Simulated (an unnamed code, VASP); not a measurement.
## HfC (HfC strained to the junction's net) in two plane-wave programs

Wanted: the spread between two codes on one cell, functional and k mesh. The cell is generated by rule, not measured, and may not be a known phase. The structure shown is the end of the unnamed-code relaxation below.

Method: plane waves, with VASP 6.6.1 beside it; PBE, in the unnamed code.

The structure was built from a prototype and need not be the compound's stable phase.

## 1. The starting structure

The structure is trigonal, space group R-3m (No. 166). Conventional cell: a = 3.196 Å, b = 3.196 Å, c = 8.176 Å, α = 90.00°, β = 90.00°, γ = 120.00°. Hf has 6 C at 2.29 Å nearest. Nearest to C lie 6 Hf at 2.29 Å. Farther neighbours are not listed.

## 2. The unnamed code: relaxation, PBE

The unnamed code runs on its default PAW (the set named soft_2) files.

This run makes the geometry at which the two programs are then compared.

Input file input.yaml:

```yaml
crystal:
  lattice:
    - [3.196, 0.0, 0.0]
    - [-1.598, 2.7678171905, 0.0]
    - [0.0, 0.0, 8.2118631813]
  atoms:
    - { symbol: Hf, position: [0.0, 0.0, 0.0] }
    - { symbol: C, position: [0.3333333333, 0.6666666667, 0.1666666667] }
    - { symbol: Hf, position: [0.6666666667, 0.3333333333, 0.3333333333] }
    - { symbol: C, position: [0.0, 0.0, 0.5] }
    - { symbol: Hf, position: [0.3333333333, 0.6666666667, 0.6666666667] }
    - { symbol: C, position: [0.6666666667, 0.3333333333, 0.8333333333] }
kpoints:
  mp_grid: { grid: [12, 12, 4] }
scf:
  occupations: { method: fermi_dirac, width: 0.1 }
  max_iter: 150
hamiltonian:
  xc: pbe
relax:
  f_tol: 0.01
  max_steps: 40
  cell: { fix: [a, b, angles] }
```

Run with:

```
dft run input.yaml --threads 4 --pin off --max-ram 10240MiB --backend cpu --events-out ev --progress --plain --runs-dir out
```

Numbers of over 12 decimals in the logs are rounded to 6 here.

The program printed:

```text
Engine: dft, aarch64-unknown-linux-gnu
Pseudopotentials: kind: paw
Pseudopotential: Hf, paw, valence charge 26, recommended cutoff 420 eV (normal), Hf.paw
Pseudopotential: C, paw, valence charge 4, recommended cutoff 420 eV (normal), C.paw
Functional definition: PBE
  parameter kappa = 0.804
  parameter beta = 0.066725
  exchange = pbe_x(kappa = kappa, mu = beta*pi^2/3)
  correlation = pbe_c(beta = beta)
Crystal: 6 atoms, lattice volume = 72.642 Å³
Basis set: ecut = 420 eV, 1431 PW (Γ), exchange–correlation on 48×48×120 points (8 copies of the dense FFT grid, shifted against one another)
Bands: 54, of which v1, the nominal top of the filled ones, is band 45 counted from 1 (44 counted from 0)
Symmetry: 36 space group operations
Space group: R-3m (ITA 166), of the structure as read, at distance tolerance 4.2e-5 Å
k-points: 69 of 576
Non-local potential: Hf, projectors of the file, l = 0: 3, l = 1: 2, l = 2: 2, l = 3: 3
Non-local potential: C, projectors of the file, l = 0: 2, l = 1: 2, l = 2: 1
PAW form: soft (Blöchl's): semilocal exchange-correlation on the pseudo side does not see the compensation charge
PAW one-centre angular grid: Hf, 590 points (default); XC on 64 Gauss nodes
PAW one-centre angular grid: C, 110 points (default); XC on 64 Gauss nodes
Initial density: superposition of atomic densities (neutral atoms: chi_scale 0, normalization atom), corrected by the library's trained network
Initial wavefunctions: pseudopotential atomic-orbital guess
Functional: x = pbe(κ = 0.804, μ = 0.219515), c = pbe(β = 0.066725)
SCF iter   1: F=—  HF=-47922.229860 eV  |F-HF|=—  |Δ(HF+E_count)|=         —  Δρ=1.44e-3  dr2=1.21e-3  ethr=1.77e-3  ⟨swp⟩=4.9  Hψ=11064  notcnv=0  defer=5
preconditioner: auto → Kerker (q_TF=auto, 2.827 Å⁻¹)  [metal: Δε(μ)=0.116 eV  Ē_g=17.469 eV  σ=0.100 eV  W_gap=0.27  n_scr=36 (ndim 8)  ℏωp=39.9 eV  f_vac=0.000  D(μ)=0.77/eV (n_scr^D=2)]
SCF iter   2: F=—  HF=-47922.229663 eV  |F-HF|=—  |Δ(HF+E_count)|=   1.98e-4  Δρ=7.60e-4  dr2=2.38e-4  ethr=1.34e-6  ⟨swp⟩=2.2  Hψ=7395  notcnv=0  defer=23
SCF iter   3: F=—  HF=-47922.229678 eV  |F-HF|=—  |Δ(HF+E_count)|=   1.54e-5  Δρ=2.52e-4  dr2=3.22e-5  ethr=2.65e-7  ⟨swp⟩=2.0  Hψ=4438  notcnv=0  defer=23
SCF iter   4: F=—  HF=-47922.229685 eV  |F-HF|=—  |Δ(HF+E_count)|=   6.99e-6  Δρ=7.39e-5  dr2=3.49e-6  ethr=3.58e-8  ⟨swp⟩=2.3  Hψ=6381  notcnv=0  defer=23
SCF iter   5: F=—  HF=-47922.229679 eV  |F-HF|=—  |Δ(HF+E_count)|=   5.80e-6  Δρ=4.31e-5  dr2=7.81e-7  ethr=3.88e-9  ⟨swp⟩=2.4  Hψ=6900  notcnv=0  defer=23
SCF iter   6: F=-47922.229680 eV  HF=-47922.229680 eV  |F-HF|=4.27e-9  |Δ(HF+E_count)|=   1.33e-7  Δρ=6.91e-6  dr2=1.84e-8  ethr=1.11e-10  ⟨swp⟩=5.1  Hψ=18370  notcnv=0
SCF 1 converged in 6 iterations: F = -47922.229680 eV  dr2 = 1.84e-8
  greatest PAW one-centre occupation: 0.998 electrons in one spin orbital (limit 2), on the Hf atom at site 4 (counted from 0), in its partial waves of l = 0
relax step   1: F+E_penalty+E_count = -47922.22967955 eV  Δ(F+E_penalty+E_count) = +0.000e0 eV  max|allowed force component| = 1.026e-26 eV/Å  Δτ_max = 0.0000 Å  P = +9.666 GPa  Ω = 72.642 Å³  fix = [a, b, alpha, beta, gamma]  reactions: a +15.657, b +15.657 GPa  (6 SCF iters, dr2 threshold 1.00e-7 eV, accepted)
[...]
relax step   2: F+E_penalty+E_count = -47922.22868351 eV  Δ(F+E_penalty+E_count) = +9.960e-4 eV  max|allowed force component| = 1.834e-27 eV/Å  Δτ_max = 0.0000 Å  P = +12.602 GPa  Ω = 71.879 Å³  energy of the carried Pulay correction = +1.245e-3 eV  fix = [a, b, alpha, beta, gamma]  (6 SCF iters, dr2 threshold 6.00e-7 eV, rejected (line search))
[...]
relax step   3: F+E_penalty+E_count = -47922.23250082 eV  Δ(F+E_penalty+E_count) = -2.821e-3 eV  max|allowed force component| = 8.929e-29 eV/Å  Δτ_max = 0.0000 Å  P = +10.862 GPa  Ω = 72.326 Å³  energy of the carried Pulay correction = +5.129e-4 eV  fix = [a, b, alpha, beta, gamma]  reactions: a +16.304, b +16.304 GPa  (9 SCF iters, accepted)
[...]
relax step   4: F+E_penalty+E_count = -47922.23198892 eV  Δ(F+E_penalty+E_count) = +5.119e-4 eV  max|allowed force component| = 5.902e-28 eV/Å  Δτ_max = 0.0000 Å  P = +10.855 GPa  Ω = 72.326 Å³  fix = [a, b, alpha, beta, gamma]  reactions: a +16.301, b +16.301 GPa  stress off target by 3.65e-2 GPa on what of the cell is left free  SCF on the basis re-selected at this cell (its energy is not comparable with the rows above)  (5 SCF iters)
basis re-selected at this cell: Δ(F+E_penalty+E_count) = +5.119e-4 eV, ΔP = -0.006 GPa vs the last step (what re-selecting the basis moved, of the pressure what is left beyond the Pulay correction that the steps carried, after the strain that the cell walked since its last selection, with what the two solves' SCF thresholds leave and, on support functions, any second-order correction that the steps lacked; it is no m [...]
SCF converged after 5 iterations
Free energy (F): -47922.231989 eV
Harris-Foulkes:  -47922.231989 eV  (|F-HF|=6.55e-11)
Internal energy: -47922.205334 eV  (E = F + TS)
E sigma→0 (E₀):  -47922.218661 eV
Entropy (-TS):   -0.026655 eV (-4.443 meV/atom)
Fermi energy:    21.075062 eV
--- Per-component energies (eV) ---
  E_band       = 427.588812
  E_kinetic    = 1544.245668
  E_local      = -14624.423798  (includes V_loc(G=0)·N_el)
  E_nonlocal   = -3649.284884
  E_hartree    = 6949.292790
  E_xc         = -1050.127661
  E_vxc        = -985.303910  (∫ρ·V_xc dr)
  E_paw        = -21082.460773  (= ΣΔE_a)
  E_vpaw       = 4243.769828  (= ΣTr[D̂ρ^β])
  E_aug_tail   = 0.000015  (compensation charges beyond the density's cutoff)
  E_ewald      = -16009.446692
  E_smearing   = -0.026655  (= −TS)
  E_closure    = 0.000000  (closes the sum)
  Σ components = -47922.231989   (vs F -47922.231989, Δ=0.00e0)
--- Forces (eV/Å), atoms counted from 1 ---
  atom   1  Hf     0.00000000    -0.00000000     0.00000000
  atom   2  C      0.00000000     0.00000000     0.00000000
  atom   3  Hf    -0.00000000     0.00000000    -0.00000000
  atom   4  C     -0.00000000    -0.00000000     0.00000000
  atom   5  Hf    -0.00000000     0.00000000     0.00000000
  atom   6  C      0.00000000     0.00000000     0.00000000
  max |Σ_I F_I| component: 4.34e-28 eV/Å
--- Stress (GPa, compression-positive) ---
       16.301350       0.000000      -0.000000
        0.000000      16.301350      -0.000000
        0.000000      -0.000000      -0.036516
  P = ⅓ Tr σ = 10.8554 GPa (108.554 kbar)
--- Relaxed structure (3 steps of the walk, 2 accepted, 1 SCFs on fresh bases) ---
  F+E_penalty+E_count = -47922.23198892 eV   max|allowed force component| = 5.902e-28 eV/Å   (the final SCF, on the basis selected at the relaxed cell)
  cell:  # Å, volume = 72.3263 Å³
    - [3.196000, 0, 0]
    - [-1.598000, 2.767817, 0]
    - [0, 0, 8.176213]
  atoms:
    - { symbol: Hf, position: [0, 0, 0] }
    - { symbol: C, position: [0.333333, 0.666667, 0.166667] }
    - { symbol: Hf, position: [0.666667, 0.333333, 0.333333] }
    - { symbol: C, position: [0, 0, 0.5] }
    - { symbol: Hf, position: [0.333333, 0.666667, 0.666667] }
    - { symbol: C, position: [0.666667, 0.333333, 0.833333] }
```

Run time: 14 s. Hardware: 4 threads of Arm Neoverse V2, shared host; peak memory 0.66 GiB.

## 3. VASP: single point, PBE

The same cell, functional, mesh and smearing now go to VASP, with its own data sets.

Lines of VASP's logs that name or quote its potential files are left out.

Input file INCAR:

```
SYSTEM = HfC
PREC = Accurate
ENCUT = 600
EDIFF = 1E-06
NELM = 120
ISMEAR = -1
SIGMA = 0.1
LREAL = .FALSE.
ALGO = Normal
GGA = PE
NBANDS = 27
LASPH = .TRUE.
LORBIT = 11
LWAVE = .FALSE.
LCHARG = .FALSE.
ISIF = 2
GGA_COMPAT = .FALSE.
KPAR = 2
```

Input file POSCAR:

```
HfC
1.0
    3.1960000000      0.0000000000      0.0000000000
   -1.5980000000      2.7678171905      0.0000000000
    0.0000000000      0.0000000000      8.1762131297
Hf C
3 3
Direct
    0.0000000000      1.0000000000      1.0000000000
    0.6666666667      0.3333333333      0.3333333333
    0.3333333333      0.6666666667      0.6666666667
    0.3333333333      0.6666666667      0.1666666667
    0.0000000000      1.0000000000      0.5000000000
    0.6666666667      0.3333333333      0.8333333333
```

Input file KPOINTS:

```
Automatic mesh
0
Gamma
12 12 4
0 0 0
```

Potentials, in the order of the species: Hf_pv and C (PBE family, release 64).

Run with:

```
mpirun -np 2 vasp_std
```

The program printed:

```text
[banner, memory and clock lines left out]
running    2 mpi-ranks, on    1 nodes
 distrk:  each k-point on    1 cores,    2 groups
 distr:  one band on    1 cores,    1 groups

 POSCAR found type information on POSCAR HfC
 POSCAR found :  2 types and       6 ions
 LDA part: xc-table for (Slater+PW92), standard interpolation
 POSCAR, INCAR and KPOINTS ok, starting setup
 FFT: planning ... GRIDC
 FFT: planning ... GRID_SOFT
 FFT: planning ... GRID
 WAVECAR not read
 entering main loop
       N       E                     dE             d eps       ncg     rms          rms(c)
DAV:   1     0.187420469589E+03    0.18742E+03   -0.25173E+04  3726   0.170E+03
DAV:   2    -0.605602633727E+02   -0.24798E+03   -0.24138E+03  4626   0.378E+02
DAV:   3    -0.722000622848E+02   -0.11640E+02   -0.11424E+02  4656   0.606E+01
DAV:   4    -0.723410834895E+02   -0.14102E+00   -0.14081E+00  4753   0.726E+00
DAV:   5    -0.723424056641E+02   -0.13222E-02   -0.13218E-02  4671   0.667E-01    0.106E+02
DAV:   6    -0.631000263730E+02    0.92424E+01   -0.65377E+01  4031   0.284E+01    0.732E+01
DAV:   7    -0.630922361445E+02    0.77902E-02   -0.45026E+00  4182   0.103E+01    0.168E+01
DAV:   8    -0.629664305720E+02    0.12581E+00   -0.63451E-01  4677   0.300E+00    0.281E+00
DAV:   9    -0.629591076820E+02    0.73229E-02   -0.64097E-02  4328   0.127E+00    0.254E+00
DAV:  10    -0.629576215823E+02    0.14861E-02   -0.92252E-03  4415   0.461E-01    0.462E-01
DAV:  11    -0.629575556197E+02    0.65963E-04   -0.45562E-04  4406   0.136E-01    0.432E-01
DAV:  12    -0.629575481873E+02    0.74324E-05   -0.54980E-05  4832   0.357E-02    0.103E-01
DAV:  13    -0.629575492850E+02   -0.10976E-05   -0.21868E-06  3704   0.876E-03    0.118E-02
DAV:  14    -0.629575493049E+02   -0.19976E-07   -0.10903E-07  2442   0.255E-03
   1 F= -.62957549E+02 E0= -.62944324E+02  d E =-.264509E-01
```

OUTCAR, selected parts (step 3):

```text
ion  position               nearest neighbor table
   1  0.000  0.000  0.000-   4 2.29   6 2.29   6 2.29   4 2.29   6 2.29   4 2.29   2 3.29   3 3.29
                             3 3.29   2 3.29   2 3.29   3 3.29
   2  0.667  0.333  0.333-   4 2.29   4 2.29   4 2.29   5 2.29   5 2.29   5 2.29   1 3.29   1 3.29
                             1 3.29   3 3.29   3 3.29   3 3.29
   3  0.333  0.667  0.667-   6 2.29   6 2.29   6 2.29   5 2.29   5 2.29   5 2.29   1 3.29   1 3.29
                             1 3.29   2 3.29   2 3.29   2 3.29
   4  0.333  0.667  0.167-   2 2.29   2 2.29   2 2.29   1 2.29   1 2.29   1 2.29
   5  0.000  0.000  0.500-   2 2.29   3 2.29   2 2.29   3 2.29   2 2.29   3 2.29
   6  0.667  0.333  0.833-   3 2.29   3 2.29   3 2.29   1 2.29   1 2.29   1 2.29

  LATTYP: Found a hexagonal cell.
 ALAT       =     3.1960000000
 C/A-ratio  =     2.5582644336

 Subroutine GETGRP returns: Found 12 space group operations
 (whereof 12 operations were pure point group operations)

The static configuration has the point symmetry D_3d.

 Found     69 irreducible k-points:

   k-points           NKPTS =     69   k-points in BZ     NKDIM =     69   number of bands    NBANDS=     27

   dimension x,y,z NGX =    28 NGY =   28 NGZ =   70
   dimension x,y,z NGXF=    56 NGYF=   56 NGZF=  140

   ENCUT  =  600.0 eV  44.10 Ry    6.64 a.u.   6.38  6.38 16.33*2*pi/ulx,y,z

   NELECT =      42.0000    total number of electrons

 k-points in reciprocal lattice and weights: Automatic mesh
   0.00000000  0.00000000  0.00000000       0.002
   0.08333333  0.00000000  0.00000000       0.010
   0.16666667  0.00000000  0.00000000       0.010
   0.25000000 -0.00000000  0.00000000       0.010
   0.33333333  0.00000000  0.00000000       0.010
   0.41666667  0.00000000  0.00000000       0.010
   0.50000000 -0.00000000  0.00000000       0.005
   0.08333333  0.08333333  0.00000000       0.010
   0.16666667  0.08333333  0.00000000       0.021
[...]
0.33333333  0.25000000  0.50000000       0.021
   0.33333333  0.33333333  0.50000000       0.003

 average (electrostatic) potential at core
       1 -34.9748       2 -34.9748       3 -34.9748       4 -47.2740       5 -47.2740
       6 -47.2740

 E-fermi :   6.2822

 k-point     1 :       0.0000    0.0000    0.0000
  band No.  band energies     occupation
    ...
     14       1.6077      2.00000
     15       3.9762      2.00000
     16       3.9762      2.00000
     17       3.9762      2.00000
     18       3.9762      2.00000
     19       7.0961      0.00058
     20       7.2352      0.00015
     21       7.4115      0.00002
     22       7.4115      0.00002
     23       7.8768      0.00000
    ...

 k-point     2 :       0.0833    0.0000    0.0000
  band No.  band energies     occupation
    ...
     15       3.8153      2.00000
     16       3.8523      2.00000
     17       4.0846      2.00000
     18       4.2404      2.00000
     19       6.2617      1.10231
     20       6.4596      0.29017
     21       6.7730      0.01467
     22       7.4461      0.00002
     23       8.3360      0.00000
     24       8.3680      0.00000
    ...

 k-point     3 :       0.1667    0.0000    0.0000
  band No.  band energies     occupation
    ...
     17       3.9522      2.00000
     18       4.6641      2.00000
     19       4.7524      2.00000
     20       5.4294      1.99960
     21       5.9193      1.94832
     22       7.6447      0.00000
     23       8.1426      0.00000
     24       8.9721      0.00000
     25       9.0307      0.00000
     26       9.9162      0.00000
    ...

  Total        7.0989974      7.0989974     -0.2865078      0.0000000      0.0000000      0.0000000
  in kB      157.2574467    157.2574467     -6.3467396      0.0000000      0.0000000      0.0000000
  external PRESSURE =     102.7227179 kB  Pullay stress =       0.0000000 kB

  energy-cutoff  :      600.00
  volume of cell :       72.33
      direct lattice vectors                 reciprocal lattice vectors
     3.196000000  0.000000000  0.000000000     0.312891114  0.180647769  0.000000000
    -1.598000000  2.767817191  0.000000000     0.000000000  0.361295538  0.000000000
     0.000000000  0.000000000  8.176213130     0.000000000  0.000000000  0.122306009

 POSITION                                       TOTAL-FORCE (eV/Angst)
 -----------------------------------------------------------------------------------
      0.00000      0.00000      0.00000         0.000000      0.000000      0.000000
      1.59800      0.92261      2.72540        -0.000000      0.000000      0.000000
     -0.00000      1.84521      5.45081         0.000000      0.000000      0.000000
     -0.00000      1.84521      1.36270        -0.000000     -0.000000     -0.000000
      0.00000      0.00000      4.08811         0.000000      0.000000      0.000000
      1.59800      0.92261      6.81351        -0.000000      0.000000      0.000000
 -----------------------------------------------------------------------------------
    total drift:                               -0.000000      0.000000      0.000000

  FREE ENERGIE OF THE ION-ELECTRON SYSTEM (eV)
  ---------------------------------------------------
  free  energy   TOTEN  =       -62.9575493049 eV

  energy  without entropy=      -62.9310984345  energy(sigma->0) =      -62.94432387

 total charge
# of ion       s       p       d       tot
------------------------------------------
    1        0.322   6.668   1.734   8.724
    2        0.322   6.668   1.734   8.724
    3        0.322   6.668   1.734   8.724
    4        0.878   1.538   0.000   2.416
    5        0.878   1.538   0.000   2.416
    6        0.878   1.538   0.000   2.416
--------------------------------------------------
tot          3.601  24.618   5.201  33.420

[... 3 further parts left out ...]
```

The run ends at a pressure of 10.27 GPa.

## 4. Side by side

Known differences besides the potentials themselves: the data sets hold 90 valence electrons in the unnamed code (on its default PAW (the set named soft_2) files) and 42 in VASP; the cutoff is 420 eV in the unnamed code and 600 eV in VASP; the unnamed code's pressure holds a Pulay correction, VASP's none. Total energies have different zeros and are not compared.

Both answers:

| quantity | unnamed code | VASP | difference |
| --- | --- | --- | --- |
| pressure (GPa) | 10.86 | 10.27 | +0.58 |

## 5. Outcome

| Quantity | Value |
| --- | --- |
| difference in pressure (single point, PBE) | 0.58 GPa |

What this shows: The difference in pressure is 0.58 GPa (single point, PBE), within the 1 GPa picked in this series as the mark of a large difference. The data sets hold unlike numbers of valence electrons (90 in the unnamed code and 42 in VASP), so part of the differences may come from the potentials. How closely two codes agree says nothing of how well the functional describes the real material.

[Lines on the potential files, build, host, timing and source positions are cut from VASP's logs without a mark.]

[Logs are printed without paths, hosts, clocks, repeated set-up lines and the standing remarks that a program may print on its own settings, such as how far it seeks lower states.]

[Hosts, paths, dates, database ids (printed as entryN), source tags and the programs' standing remarks are cut or masked in the printed files.]

[VASP runs that did not converge can be left out without a line of their own.]
